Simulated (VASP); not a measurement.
# In₈C: nudged elastic band

In₈C, defect, 9 atoms in the cell. PBE, nudged elastic band; PAW potentials In_d, C (PBE set).

Path: an interstitial C atom hops to the next site of its kind; Moving images: 3; Length of the hop (Å): 1.331.

## Input

INCAR.step1:
```
PREC = Normal
ENCUT = 400
EDIFF = 1E-6
ISMEAR = 1
SIGMA = 0.1
LREAL = False
LASPH = True
NELM = 100
ALGO = Normal
LWAVE = False
LCHARG = False
IBRION = 2
NSW = 100
ISIF = 2
EDIFFG = -0.02
POTIM = 0.5
KPAR = 6
```

INCAR.step3:
```
PREC = Normal
ENCUT = 400
EDIFF = 1E-6
ISMEAR = 1
SIGMA = 0.1
LREAL = False
LASPH = True
NELM = 100
ALGO = Normal
LWAVE = False
LCHARG = False
IBRION = 1
POTIM = 0.3
NSW = 100
EDIFFG = -0.05
SPRING = -5
IMAGES = 3
KPAR = 2
```

KPOINTS:
```
k-points
0
Gamma
  4 4 4
```

00/POSCAR:
```
In8C
1.0
   -3.7650504800      3.7650504800      3.7650504800
    3.7650504800     -3.7650504800      3.7650504800
    3.7650504800      3.7650504800     -3.7650504800
In C
8 1
Direct
    0.9552239616      0.0127286445      0.9679526061
    0.0575046829      0.0127286445      0.5447760384
    0.0015144322      0.5302864978      0.9712279343
    0.9552239616      0.4872713555      0.4424953171
    0.4409414365      0.9697135022      0.9712279343
    0.5287720657      0.9697135022      0.4984855678
    0.5287720657      0.5302864978      0.0590585635
    0.5320473939      0.4872713555      0.5447760384
    0.1250000000      0.2500000000      0.3750000000
```

01/POSCAR:
```
In8C
1.0
   -3.7650504800      3.7650504800      3.7650504800
    3.7650504800     -3.7650504800      3.7650504800
    3.7650504800      3.7650504800     -3.7650504800
In C
8 1
Direct
    0.9539246215     -0.0045109591      0.9800066016
    0.0435248050     -0.0010656737      0.5445943372
    0.0155536745      0.5303470666      0.9852027521
    0.9539246024      0.4739180037      0.4584355819
    0.4409434612      0.9665547933      0.9743924401
    0.5286236546      0.9887323914      0.5097781806
    0.5286236424      0.5188454622      0.0398912631
    0.5321256584      0.4981982613      0.5339236187
    0.1277558800      0.2789806543      0.3487752248
```

02/POSCAR:
```
In8C
1.0
   -3.7650504800      3.7650504800      3.7650504800
    3.7650504800     -3.7650504800      3.7650504800
    3.7650504800      3.7650504800     -3.7650504800
In C
8 1
Direct
    0.9531984648     -0.0206466561      0.9932680083
    0.0291186531     -0.0152329021      0.5443565444
    0.0290969202      0.5304537362      0.9986381957
    0.9531984391      0.4599304376      0.4738451240
    0.4409703812      0.9635304217      0.9774448216
    0.5285726139      1.0066574064      0.5207484388
    0.5285725974      0.5078241587      0.0219152082
    0.5328919276      0.5094695489      0.5234175074
    0.1293800027      0.3080138489      0.3213661516
```

03/POSCAR:
```
In8C
1.0
   -3.7650504800      3.7650504800      3.7650504800
    3.7650504800     -3.7650504800      3.7650504800
    3.7650504800      3.7650504800     -3.7650504800
In C
8 1
Direct
    0.9539658427     -0.0338550661      1.0093237710
    0.0155820326     -0.0286270968      0.5442129852
    0.0434148608      0.5306560800      1.0127549233
    0.9539658251      0.4446420593      0.4878209120
    0.4410005547      0.9605260848      0.9804782418
    0.5285984021      1.0258878195      0.5326757729
    0.5285983877      0.4959226152      0.0027105825
    0.5321194007      0.5199562972      0.5121593257
    0.1277546937      0.3348912070      0.2928634855
```

04/POSCAR:
```
In8C
1.0
   -3.7650504800      3.7650504800      3.7650504800
    3.7650504800     -3.7650504800      3.7650504800
    3.7650504800      3.7650504800     -3.7650504800
In C
8 1
Direct
    0.9553073226     -0.0459225591      1.0265478961
    0.0015028762     -0.0426082437      0.5441111199
    0.0573516846      0.5308037885      1.0265478961
    0.9553073226      0.4287594265      0.5012298817
    0.4410584142      0.9573917563      0.9836666579
    0.5287193548      1.0450526969      0.5441111199
    0.5287193548      0.4846082349     -0.0163333421
    0.5320336702      0.5308037885      0.5012298817
    0.1250000000      0.3611111111      0.2638888889
```

POSCAR.step1:
```
In8C
1.0
   -3.7650504800      3.7650504800      3.7650504800
    3.7650504800     -3.7650504800      3.7650504800
    3.7650504800      3.7650504800     -3.7650504800
In C
8 1
Direct
    0.0000000000      0.0000000000      0.0000000000
    0.0000000000      0.0000000000      0.5000000000
    0.0000000000      0.5000000000      0.0000000000
    0.0000000000      0.5000000000      0.5000000000
    0.5000000000      0.0000000000      0.0000000000
    0.5000000000      0.0000000000      0.5000000000
    0.5000000000      0.5000000000      0.0000000000
    0.5000000000      0.5000000000      0.5000000000
    0.1250000000      0.2500000000      0.3750000000
```

POSCAR.step2:
```
In8C
1.0
   -3.7650504800      3.7650504800      3.7650504800
    3.7650504800     -3.7650504800      3.7650504800
    3.7650504800      3.7650504800     -3.7650504800
In C
8 1
Direct
    0.0000000000      0.0000000000      0.0000000000
    0.0000000000      0.0000000000      0.5000000000
    0.0000000000      0.5000000000      0.0000000000
    0.0000000000      0.5000000000      0.5000000000
    0.5000000000      0.0000000000      0.0000000000
    0.5000000000      0.0000000000      0.5000000000
    0.5000000000      0.5000000000      0.0000000000
    0.5000000000      0.5000000000      0.5000000000
    0.1250000000      0.3750000000      0.2500000000
```

Commands (each step's output is kept before the next begins):
```
cat potpaw_PBE.64/In_d/POTCAR potpaw_PBE.64/C/POTCAR > POTCAR
cp INCAR.step1 INCAR
cp POSCAR.step1 POSCAR
mpirun -np 6 vasp_std > vasp.out
cp POSCAR.step2 POSCAR
mpirun -np 6 vasp_std > vasp.out
# 00 and 04 hold the relaxed ends, the second shifted as a whole so that the mean position stays; the images between are interpolated (pair-distance (IDPP))
cp INCAR.step3 INCAR
mpirun -np 6 vasp_std > vasp.out
```

## Result

- Barrier (eV): 0.089
- Barrier of the reverse step (eV): 0.089
- Energy of the second end over the first (eV): 0.000
- Top of the path (share of its length): 0.50
- Length of the path (Å): 2.80
- Steps of the band: 20
- Ionic steps, all stages: 66
- Electronic steps, all stages: 913

Energy along the relaxed band:

| Image | Distance along the path (Å) | Energy above the first end (eV) | Slope along the path (eV/Å) | Largest force across the path (eV/Å) |
|---|---|---|---|---|
| 0 | 0.000 | 0.000 | relaxed end |  |
| 1 | 0.711 | 0.038 | 0.085 | 0.037 |
| 2 | 1.401 | 0.089 | 0.001 | 0.047 |
| 3 | 2.091 | 0.038 | -0.085 | 0.037 |
| 4 | 2.802 | -0.000 | relaxed end |  |

The two ends have the same energy within 0.01 eV.

Limits: the cell holds 9 atoms, so the vacancy or interstitial meets its own images and the barrier isn't that of a lone defect.

VASP 6.6.1 took 1283 s on 6 cores (Intel Xeon Platinum 8488C (Sapphire Rapids)), a shared host.
